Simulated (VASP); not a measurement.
All values below come from LDA (Ceperley-Alder, Perdew-Zunger), VASP's LDA PAW potentials (set 64) (plane waves; VASP 6.6.1).

VASP ran on this input.

KPOINTS:
```
Automatic mesh
0
Gamma
9 9 9
0 0 0
```

File POSCAR:
```
NiO
1
    3.9191860255     1.9450746714     1.9450746714
    1.9450746714     3.9191860255     1.9450746714
    1.9450746714     1.9450746714     3.9191860255
Ni O
2 2
Direct
  0.0000000000   0.0000000000   0.0000000000
  0.5000000000   0.5000000000   0.5000000000
  0.2500000000   0.2500000000   0.2500000000
  0.7500000000   0.7500000000   0.7500000000
```

INCAR:
```
SYSTEM = NiO
PREC = Accurate
ENCUT = 620
EDIFF = 1E-6
NELM = 100
ALGO = Normal
LREAL = .FALSE.
LASPH = .TRUE.
ISMEAR = 0
SIGMA = 0.05
LMAXMIX = 4
ISPIN = 2
MAGMOM = 1.1 -1.1 0.0 0.0
LORBIT = 10
LWAVE = .FALSE.
LCHARG = .FALSE.
IBRION = 2
ISIF = 3
NSW = 40
EDIFFG = -0.02
PSTRESS = 300
```

POTCAR, in this order: Ni O (LDA.64 set). Program: vasp_std.

### Question
Estimate the energy per atom (σ→0).

### Answer

```
Quantity                        Value
---------------------  --------------
energy per atom (σ→0)  -6.692 eV/atom
```

### OSZICAR
```
...
DAV:   9    -0.267661919215E+02    0.60109E-01   -0.81641E-02 11128   0.801E+00    0.770E-01
DAV:  10    -0.267692732123E+02   -0.30813E-02   -0.42174E-02  8708   0.228E+00    0.344E-01
DAV:  11    -0.267696242230E+02   -0.35101E-03   -0.19717E-03  7944   0.136E+00    0.102E-01
DAV:  12    -0.267697097491E+02   -0.85526E-04   -0.53996E-04  9776   0.313E-01    0.434E-02
DAV:  13    -0.267697046586E+02    0.50905E-05   -0.37450E-05 10348   0.113E-01    0.157E-02
DAV:  14    -0.267697058556E+02   -0.11970E-05   -0.79035E-06  8004   0.391E-02    0.120E-02
DAV:  15    -0.267697059175E+02   -0.61928E-07   -0.51998E-07  3596   0.253E-02
   1 F= -.21071108E+02 E0= -.21071108E+02  d E =-.210711E+02  mag=     0.0000
```

The compound is NiO in the rock salt, AFM-II order structure. It was relaxed first under an external pressure of 30 GPa. F and E0 in the log's last line include the pressure–volume term, so they are enthalpies of the cell; the energy per atom leaves that term out.
